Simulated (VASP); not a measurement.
These are LDA (Ceperley-Alder, Perdew-Zunger), VASP's LDA PAW potentials (set 64) (plane waves; VASP) values and carry that method's errors.

The input files of a VASP run:

**INCAR**
```
LWAVE  =  .FALSE.
LORBIT  =  11   # lm-projected
ISMEAR  =  0
LMAXMIX  =  4   # l cut-off of mixed one-centre charges
PREC  =  Accurate
ALGO  =  Normal   # blocked Davidson
EDIFF  =  1E-7
ICHARG  =  11   # fixed density
LCHARG  =  .FALSE.
LREAL  =  .FALSE.   # projection in real space or not
NELM  =  100
ENCUT  =  400   # plane-wave cut-off (eV)
LASPH  =  .TRUE.
SYSTEM  =  VS2
SIGMA  =  0.05
```

### KPOINTS
```
k-points along high-symmetry lines
10
Line-mode
Reciprocal
  0.000000   0.000000   0.000000 ! GAMMA
  0.500000   0.000000   0.000000 ! M

  0.500000   0.000000   0.000000 ! M
  0.333333   0.333333   0.000000 ! K

  0.333333   0.333333   0.000000 ! K
  0.000000   0.000000   0.000000 ! GAMMA

  0.000000   0.000000   0.000000 ! GAMMA
  0.000000   0.000000   0.500000 ! A

  0.000000   0.000000   0.500000 ! A
  0.500000   0.000000   0.500000 ! L

  0.500000   0.000000   0.500000 ! L
  0.333333   0.333333   0.500000 ! H

  0.333333   0.333333   0.500000 ! H
  0.000000   0.000000   0.500000 ! A

  0.500000   0.000000   0.500000 ! L
  0.500000   0.000000   0.000000 ! M

  0.333333   0.333333   0.500000 ! H
  0.333333   0.333333   0.000000 ! K
```

### POSCAR
```
VS2
1
    3.1008879541     0.0000000000     0.0000000000
   -1.5504439770     2.6854475045     0.0000000000
   -0.0000000000     0.0000000000     5.5267430904
V S
1 2
Direct
  1.0000000000   0.0000000000   0.0000000000
  0.6666670000   0.3333330000   0.7367160535
  0.3333330000   0.6666670000   0.2632839465
```

POTCAR, in this order: V_sv S (LDA.64 set). Program: vasp_std. Read from the step before: CHGCAR.

What VASP printed:

File OSZICAR:
```
       N       E                     dE             d eps       ncg     rms          rms(c)
DAV:   1     0.164674260007E+03    0.16467E+03   -0.11414E+04  2984   0.127E+03
DAV:   2    -0.127369267793E+02   -0.17741E+03   -0.17591E+03  3272   0.359E+02
DAV:   3    -0.213737331549E+02   -0.86368E+01   -0.83506E+01  3592   0.751E+01
DAV:   4    -0.214915103658E+02   -0.11778E+00   -0.11774E+00  3368   0.918E+00
DAV:   5    -0.214929800302E+02   -0.14697E-02   -0.14695E-02  3720   0.104E+00
DAV:   6    -0.214930046973E+02   -0.24667E-04   -0.24667E-04  3544   0.134E-01
DAV:   7    -0.214930054003E+02   -0.70293E-06   -0.70207E-06  3848   0.210E-02
DAV:   8    -0.214930054261E+02   -0.25846E-07   -0.25761E-07  3424   0.372E-03
   1 F= -.21493005E+02 E0= -.21492697E+02  d E =-.617275E-03
```

### OUTCAR
```
 val. band max:        7.8507270896   @ k =   0.4444   0.1111   0.0000

 cond. band min:       7.9071407648   @ k =   0.3889   0.2222   0.5000



 k-point     1 :       0.0000    0.0000    0.0000
  band No.  band energies     occupation
      1     -56.1463      2.00000
      2     -30.4027      2.00000
      3     -30.4027      2.00000
      4     -30.3812      2.00000
      5      -7.4457      2.00000
      6      -5.3242      2.00000
      7       0.7927      2.00000
      8       4.8251      2.00000
      9       4.8251      2.00000
     10       7.4126      2.00000
     11       7.5043      2.00000
     12       7.5975      2.00000
     13       7.5975      2.00000
     14       8.4257      0.00000
     15       8.4257      0.00000
     16      11.0887      0.00000

 k-point     2 :       0.0556    0.0000    0.0000
  band No.  band energies     occupation
      1     -56.1455      2.00000
      2     -30.4088      2.00000
      3     -30.4040      2.00000
      4     -30.3796      2.00000
      5      -7.3943      2.00000
      6      -5.3020      2.00000
      7       0.8513      2.00000
      8       4.7052      2.00000
      9       4.8417      2.00000
     10       7.2695      2.00000
     11       7.4272      2.00000
     12       7.4407      2.00000
     13       7.5598      2.00000
     14       8.4438      0.00000
     15       8.5539      0.00000
     16      10.9682      0.00000

 k-point     3 :       0.1111    0.0000    0.0000
  band No.  band energies     occupation
      1     -56.1436      2.00000
      2     -30.4269      2.00000
      3     -30.4083      2.00000
      4     -30.3762      2.00000
      5      -7.2422      2.00000
      6      -5.2370      2.00000
      7       1.0247      2.00000
      8       4.3998      2.00000
      9       4.8849      2.00000
     10       6.5962      2.00000
     11       7.0985      2.00000
     12       7.4139      2.00000
     13       7.5360      2.00000
     14       8.4785      0.00000
...
```

The density is held fixed in this step, so its total energy and stress have no physical meaning.

The structure comes from a computed database's VS2 entry (P-3m1); how it stands against other phases isn't given here. It was relaxed first, which changed the volume by -16 %. The run is not spin-polarised, so no magnetic state was tried. The electron count is odd and the run is not spin-polarised, which forces a metal.
